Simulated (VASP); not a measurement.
Here is a VASP 6.6.1 calculation.

INCAR

```
PREC = Accurate
ENCUT = 520
EDIFF = 1E-6
ISMEAR = 0
SIGMA = 0.1
LREAL = F
LASPH = T
NELM = 120
ALGO = Normal
ISIF = 3
LWAVE = F
LCHARG = F
GGA = PE
IBRION = 2
NSW = 90
EDIFFG = -0.01
KPAR = 4
```

Contents of KPOINTS:

```
regular mesh
0
Gamma
  6 6 6
```

File POSCAR:

```
SnGeTe3
1.0
    3.7239659600      2.1500327500      6.7700000000
   -3.7239659600      2.1500327500      6.7700000000
    0.0000000000     -4.3000655000      6.7700000000
Sn Ge Te
2 2 6
Direct
    0.2909404200      0.2909404200      0.2909404200
    0.7909404200      0.7909404200      0.7909404200
    0.4894633200      0.4894633200      0.4894633200
    0.9894633200      0.9894633200      0.9894633200
    0.6017147900      0.2083205900      0.8787386200
    0.2083205900      0.8787386200      0.6017147900
    0.8787386200      0.6017147900      0.2083205900
    0.1017147900      0.3787386200      0.7083205900
    0.3787386200      0.7083205900      0.1017147900
    0.7083205900      0.1017147900      0.3787386200
```

Potentials or basis: VASP PAW PBE potentials, release 64 (Sn_d, Ge_d, Te).

Launch:

```bash
$ cat potpaw_PBE.64/Sn_d/POTCAR potpaw_PBE.64/Ge_d/POTCAR potpaw_PBE.64/Te/POTCAR > POTCAR
$ mpirun -np 4 vasp_std > vasp.out
```

**Question.** Predict the relaxed volume.

**Answer.** 32.78 Å³/atom.

**Question.** Predict the space group after relaxing (to 0.05 Å).

**Answer.** R3c (No. 161).

The path:
| step | energy change (eV) | largest force (eV/Å) | pressure (GPa) | volume (Å³) |
| --- | --- | --- | --- | --- |
| 1 | 0.0000 | 0.1489 | 0.24 | 325.23 |
| 2 | -0.0059 | 0.1383 | -0.04 | 327.57 |
| 3 | -0.0073 | 0.1321 | -0.23 | 329.21 |
| 4 | -0.0122 | 0.1123 | -0.14 | 328.83 |
| 5 | -0.0183 | 0.0702 | 0.00 | 328.09 |
| 6 | -0.0142 | 0.1258 | 0.37 | 326.60 |
| 7 | -0.0194 | 0.0721 | 0.11 | 327.64 |
| 8 | -0.0228 | 0.0671 | 0.01 | 328.69 |
| 9 | -0.0265 | 0.0544 | -0.22 | 331.22 |
| 10 | -0.0293 | 0.0499 | -0.13 | 330.58 |
| 11 | -0.0317 | 0.0478 | 0.03 | 329.57 |
| 12 | -0.0319 | 0.0496 | 0.11 | 329.17 |
| 13 | -0.0332 | 0.0343 | 0.03 | 329.76 |
| 14 | -0.0336 | 0.0263 | -0.04 | 330.28 |
| 15 | -0.0340 | 0.0270 | 0.01 | 329.92 |
| 16 | -0.0345 | 0.0287 | 0.05 | 329.14 |
| 17 | -0.0340 | 0.0334 | 0.19 | 327.58 |
| 18 | -0.0346 | 0.0299 | 0.09 | 328.73 |
| 19 | -0.0348 | 0.0277 | 0.07 | 328.80 |
| 20 | -0.0353 | 0.0228 | 0.00 | 328.99 |
| 21 | -0.0351 | 0.0339 | -0.11 | 329.39 |
| 22 | -0.0354 | 0.0208 | -0.03 | 329.15 |
| 23 | -0.0356 | 0.0194 | -0.03 | 329.03 |
| 24 | -0.0363 | 0.0172 | -0.01 | 328.64 |
| 25 | -0.0368 | 0.0165 | 0.04 | 327.87 |
| 26 | -0.0369 | 0.0158 | -0.06 | 328.38 |
| 27 | -0.0369 | 0.0150 | 0.00 | 328.16 |
| 28 | -0.0369 | 0.0145 | -0.04 | 328.24 |
| 29 | -0.0370 | 0.0123 | -0.02 | 328.05 |
| 30 | -0.0371 | 0.0100 | -0.02 | 327.84 |

The run has no spin-orbit coupling, so splittings on Te are missing.

Run time: the PBE cell relaxation behind this (10 atoms in its input) took 74 min of wall time on 4 MPI ranks of Intel Xeon Platinum 8488C (Sapphire Rapids). The host was shared with other jobs.
